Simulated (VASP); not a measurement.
Computed with r2SCAN meta-GGA, VASP's PBE PAW potentials (set 64) (plane waves; VASP). For the first row: Settings: 400 eV cut-off, 6×6×4 Γ-centred mesh, tetrahedra with Blöchl corrections, potentials Al In_d Sb.

| system | energy (eV/atom) |
|---|---|
| AlInSb₂ (space group P-4m2) | -20.4169 |
| Al (fcc) | -6.7382 |
| In (bct) | -22.5729 |
| Sb (a7) | -25.6976 |

The references are the elements' solids at the same level; no temperature or zero-point terms are added.  Spin-orbit coupling is left out.

### Question
What is the formation energy per atom of AlInSb2?

### Answer
The references average (1×(-6.7382) + 1×(-22.5729) + 2×(-25.6976))/4 = -20.1766 eV, so the formation energy is -20.4169 − (-20.1766) = -0.240 eV/atom.
